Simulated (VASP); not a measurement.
A convergence study with VASP on SnTe (rock salt): a few settings are varied, all else stays as given below, so the limit is that of these other settings.

```xyz
2
Lattice="0.0000 3.1600 3.1600 3.1600 0.0000 3.1600 3.1600 3.1600 0.0000" Properties=species:S:1:pos:R:3 pbc="T T T"
Sn     0.0000     0.0000     0.0000
Te     3.1600     3.1600     3.1600
```

Calculation: LDA (Ceperley-Alder, Perdew-Zunger), VASP's LDA PAW potentials (set 64) (plane waves; VASP). The last row used: 550 eV cut-off, 14×14×14 Γ-centred mesh, second-order Methfessel-Paxton smearing of 0.40 eV, potentials Sn_d Te.

Unless said otherwise, spin-orbit coupling is left out, though it shifts the bands of the heavy elements here.

```json
[
 {"setting": "ISMEAR = -1, SIGMA = 0.01, 4×4×4 mesh", "E (eV/atom)": "-4.4098", "pressure (GPa)": "-2.52", "irreducible k-points": "8"},
 {"setting": "ISMEAR = -1, SIGMA = 0.2, 4×4×4 mesh", "E (eV/atom)": "-4.4122", "pressure (GPa)": "-2.29", "irreducible k-points": "8"},
 {"setting": "ISMEAR = 0, SIGMA = 0.01, 4×4×4 mesh", "E (eV/atom)": "-4.4098", "pressure (GPa)": "-2.54", "irreducible k-points": "8"},
 {"setting": "ISMEAR = 0, SIGMA = 0.2, 4×4×4 mesh", "E (eV/atom)": "-4.4110", "pressure (GPa)": "-2.21", "irreducible k-points": "8"},
 {"setting": "ISMEAR = 1, SIGMA = 0.01, 4×4×4 mesh", "E (eV/atom)": "-4.4098", "pressure (GPa)": "-2.54", "irreducible k-points": "8"},
 {"setting": "ISMEAR = 1, SIGMA = 0.2, 4×4×4 mesh", "E (eV/atom)": "-4.4103", "pressure (GPa)": "-2.23", "irreducible k-points": "8"},
 {"setting": "ISMEAR = 2, SIGMA = 0.01, 4×4×4 mesh", "E (eV/atom)": "-4.4098", "pressure (GPa)": "-2.54", "irreducible k-points": "8"},
 {"setting": "ISMEAR = 2, SIGMA = 0.2, 4×4×4 mesh", "E (eV/atom)": "-4.4099", "pressure (GPa)": "-2.29", "irreducible k-points": "8"},
 {"setting": "ISMEAR = -1, SIGMA = 0.05, 8×8×8 mesh", "E (eV/atom)": "-4.4087", "pressure (GPa)": "-1.81", "irreducible k-points": "29"},
 {"setting": "ISMEAR = -1, SIGMA = 0.2, 8×8×8 mesh", "E (eV/atom)": "___", "pressure (GPa)": "___", "irreducible k-points": "29"},
 {"setting": "ISMEAR = 0, SIGMA = 0.05, 8×8×8 mesh", "E (eV/atom)": "-4.4086", "pressure (GPa)": "-1.83", "irreducible k-points": "29"},
 {"setting": "ISMEAR = 0, SIGMA = 0.2, 8×8×8 mesh", "E (eV/atom)": "-4.4087", "pressure (GPa)": "-1.80", "irreducible k-points": "29"},
 {"setting": "ISMEAR = 1, SIGMA = 0.05, 8×8×8 mesh", "E (eV/atom)": "-4.4086", "pressure (GPa)": "-1.84", "irreducible k-points": "29"},
 {"setting": "ISMEAR = 1, SIGMA = 0.2, 8×8×8 mesh", "E (eV/atom)": "-4.4088", "pressure (GPa)": "-1.80", "irreducible k-points": "29"},
 {"setting": "ISMEAR = 2, SIGMA = 0.05, 8×8×8 mesh", "E (eV/atom)": "-4.4087", "pressure (GPa)": "-1.84", "irreducible k-points": "29"},
 {"setting": "ISMEAR = 2, SIGMA = 0.2, 8×8×8 mesh", "E (eV/atom)": "-4.4087", "pressure (GPa)": "-1.81", "irreducible k-points": "29"},
 {"setting": "ISMEAR = -1, SIGMA = 0.05, 14×14×14 mesh", "E (eV/atom)": "-4.4094", "pressure (GPa)": "-1.82", "irreducible k-points": "104"},
 {"setting": "ISMEAR = -1, SIGMA = 0.4, 14×14×14 mesh", "E (eV/atom)": "-4.3787", "pressure (GPa)": "-1.85", "irreducible k-points": "104"},
 {"setting": "ISMEAR = 0, SIGMA = 0.05, 14×14×14 mesh", "E (eV/atom)": "-4.4094", "pressure (GPa)": "-1.83", "irreducible k-points": "104"},
 {"setting": "ISMEAR = 0, SIGMA = 0.4, 14×14×14 mesh", "E (eV/atom)": "-4.4072", "pressure (GPa)": "-1.87", "irreducible k-points": "104"},
 {"setting": "ISMEAR = 1, SIGMA = 0.05, 14×14×14 mesh", "E (eV/atom)": "-4.4094", "pressure (GPa)": "-1.83", "irreducible k-points": "104"},
 {"setting": "ISMEAR = 1, SIGMA = 0.4, 14×14×14 mesh", "E (eV/atom)": "___", "pressure (GPa)": "-1.81", "irreducible k-points": "104"},
 {"setting": "ISMEAR = 2, SIGMA = 0.05, 14×14×14 mesh", "E (eV/atom)": "-4.4094", "pressure (GPa)": "-1.83", "irreducible k-points": "104"},
 {"setting": "ISMEAR = 2, SIGMA = 0.4, 14×14×14 mesh", "E (eV/atom)": "-4.4096", "pressure (GPa)": "-1.81", "irreducible k-points": "104"}
]
```

### Question
What belongs in the gaps?

### Answer

- ISMEAR = 1, SIGMA = 0.4, 14×14×14 mesh, E (eV/atom): -4.4095
- ISMEAR = -1, SIGMA = 0.2, 8×8×8 mesh, E (eV/atom): -4.4037
- ISMEAR = -1, SIGMA = 0.2, 8×8×8 mesh, pressure (GPa): -1.90

Left out are rungs that failed or repeat a setting and relaxations that didn't move; long series are thinned to 24 rows.

The compound is SnTe in the rock salt structure, which distorts at low temperature. The cell was not relaxed at this level.
